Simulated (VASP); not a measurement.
# Ba2TeS (CuAu-ordered zincblende type (invented)) in VASP: further runs, part 2 of 2

VASP 6.6.1. The steps go on from the part before.

## 4. Single point, PBE (strain xx of -0.005, then relaxed in part)

Contents of INCAR:

```
PREC     = Accurate       # precision mode
ENCUT    = 520            # plane-wave cutoff, eV
EDIFF    = 1E-6           # SCF threshold, eV
ISMEAR   = 0              # smearing method
SIGMA    = 0.01           # smearing width, eV
LREAL    = False          # projectors in reciprocal space
LASPH    = True           # aspherical terms in the spheres
NELM     = 60             # most SCF steps
ALGO     = Normal         # electronic algorithm
ISIF     = 2              # what is computed and relaxed
LWAVE    = False          # write WAVECAR
LCHARG   = True           # write CHGCAR
GGA      = PE             # functional
LELF     = True           # ELF
LVHAR    = True         
NBANDS   = 24             # bands
```

Contents of KPOINTS:

```
Automatic mesh
0
Gamma
  4 4 4
```

Contents of POSCAR:

```
Ba2TeS
1.0
    5.2250689259      0.0000000000      0.0000000000
    0.0000000000      5.2513255537      0.0000000000
    0.0000000000      0.0000000000      7.3844693689
S Te Ba
1 1 2
Direct
    0.0000000000      0.0000000000      0.0005196541
    0.5000000000      0.5000000000      0.5005093154
    0.0000000000      0.5000000000      0.2167482364
    0.5000000000      0.0000000000      0.7822227941
```

Potentials or basis: VASP PAW PBE potentials, release 64 (S, Te, Ba_sv).

The run is started by

```console
$ cat potpaw_PBE.64/S/POTCAR potpaw_PBE.64/Te/POTCAR potpaw_PBE.64/Ba_sv/POTCAR > POTCAR
$ mpirun -np 1 vasp_std > vasp.out
```

OUTCAR:

```text
PREC = Accurate
   ENCUT = 520
   EDIFF = 1E-6
   ISMEAR = 0
   LREAL = False
   LASPH = True
   NELM = 60
   ISIF = 2
   GGA = PE

 ion  position               nearest neighbor table
   1  0.000  0.000  0.001-   4 3.07   4 3.07   3 3.07   3 3.07
   2  0.500  0.500  0.501-   3 3.35   3 3.35   4 3.35   4 3.35
   3  0.000  0.500  0.217-   1 3.07   1 3.07   2 3.35   2 3.35
   4  0.500  0.000  0.782-   1 3.07   1 3.07   2 3.35   2 3.35

  LATTYP: Found a simple orthorhombic cell.
 ALAT       =     5.2250689259
 B/A-ratio  =     1.0050251256
 C/A-ratio  =     1.4132769297

  Lattice vectors:

 A1 = (   5.2250689259,   0.0000000000,   0.0000000000)
 A2 = (   0.0000000000,   5.2513255537,   0.0000000000)
 A3 = (   0.0000000000,   0.0000000000,   7.3844693689)

Analysis of symmetry for initial positions (statically):
=====================================================================
 Subroutine PRICEL returns:
 Original cell was already a primitive cell.

 Routine SETGRP: Setting up the symmetry group for a
[... 165 lines left out ...]
 Free energy of the ion-electron system (eV)
  ---------------------------------------------------
  ext. energy  EPLUGINS =         0.00000000
  ---------------------------------------------------
  free energy    TOTEN  =       -17.75756135 eV

  energy without entropy =      -17.75756135  energy(sigma->0) =      -17.75756135

 E-fermi :   0.2538     XC(G=0):  -6.9921

 val. band max:        0.1970432544   @ k =   0.0000   0.0000   0.0000
 cond. band min:       2.4387004434   @ k =   0.0000   0.0000   0.0000
 fundamental gap:      2.2416571890
 Fermi energy:         0.2537550106

 k-point     1 :       0.0000    0.0000    0.0000
  band No.  band energies     occupation
      1     -26.4764      2.00000
      2     -26.4615      2.00000
      3     -12.0758      2.00000
      4     -11.7630      2.00000
      5     -11.7586      2.00000
      6     -11.6667      2.00000
[... 637 lines left out ...]
     23       5.6889      0.00000
     24       5.7588      0.00000

 [... further k-points ...]
[... 5 lines left out ...]
  --------------------------------------------------------------------------------------
  -------------------------------------------------------------------------------------
  Total        0.5824052      0.5104049      0.5177531      0.0000000      0.0000000      0.0000000
  in kB        4.6052753      4.0359438      4.0940491      0.0000000      0.0000000      0.0000000
  external PRESSURE =       4.2450894 kB  Pullay stress =       0.0000000 kB

 VOLUME and BASIS-vectors are now :
 -----------------------------------------------------------------------------
  energy-cutoff  :      520.00
  volume of cell :      202.62
      direct lattice vectors                 reciprocal lattice vectors
     5.225068926  0.000000000  0.000000000     0.191385035  0.000000000  0.000000000
     0.000000000  5.251325554  0.000000000     0.000000000  0.190428110  0.000000000
     0.000000000  0.000000000  7.384469369     0.000000000  0.000000000  0.135419344

 POSITION                                       TOTAL-FORCE (eV/Angst)
 -----------------------------------------------------------------------------------
      0.00000      0.00000      0.00384         0.000000      0.000000      0.000974
      2.61253      2.62566      3.69600         0.000000      0.000000      0.000447
      0.00000      2.62566      1.60057         0.000000      0.000000      0.016668
      2.61253      0.00000      5.77630         0.000000      0.000000     -0.018089
 -----------------------------------------------------------------------------------
    total drift:                                0.000000      0.000000     -0.000091

  FREE ENERGIE OF THE ION-ELECTRON SYSTEM (eV)
  ---------------------------------------------------
  free  energy   TOTEN  =       -17.7575613531 eV

  energy  without entropy=      -17.7575613531  energy(sigma->0) =      -17.75756135
```

It took 1.7 min on 1 thread of Intel Xeon Platinum 8559C (Emerald Rapids), shared host; peak memory 0.37 GiB.

What came out:

| Property | Result |
| --- | --- |
| Free energy | -17.7576 eV |
| Pressure | 0.4 GPa |
| Largest force | 0.018 eV/Å |
| Band gap on the k mesh | 2.24 eV |

Forces in eV/Å, atoms in the order of the input:
```
S    0.000  0.000  0.001
Te   0.000  0.000  0.000
Ba   0.000  0.000  0.017
Ba   0.000  0.000 -0.018
```

Caveat: the cell differs from its parent crystal (strain xx of -0.005, then relaxed in part); spin-orbit coupling is left out, which moves the levels of the heavy elements.

## 5. Summary

```tsv
cell	smearing	gap on the mesh (eV)	pressure (GPa)	largest force (eV/Å)
a = 5.251, b = 5.251, c = 7.348 Å, 4 atoms, atomic positions A	gaussian 0.01 eV	2.26	0.4	0.02
a = 5.239, b = 5.239, c = 7.440 Å, 4 atoms, atomic positions A	gaussian 0.1 eV	2.21	0.2	0.05
a = 5.225, b = 5.251, c = 7.384 Å, 4 atoms, atomic positions B	gaussian 0.01 eV	2.24	0.4	0.02
```

Alike in all rows: task single point; level PBE; potentials or basis VASP PAW PBE potentials, release 64 (S, Te, Ba_sv); no spin polarisation; k mesh 4 × 4 × 4; cutoff (eV) 520.

Caveats: spin-orbit coupling is left out, which moves the levels of the heavy elements.

Absolute energies hang on the potentials; compare differences alone.
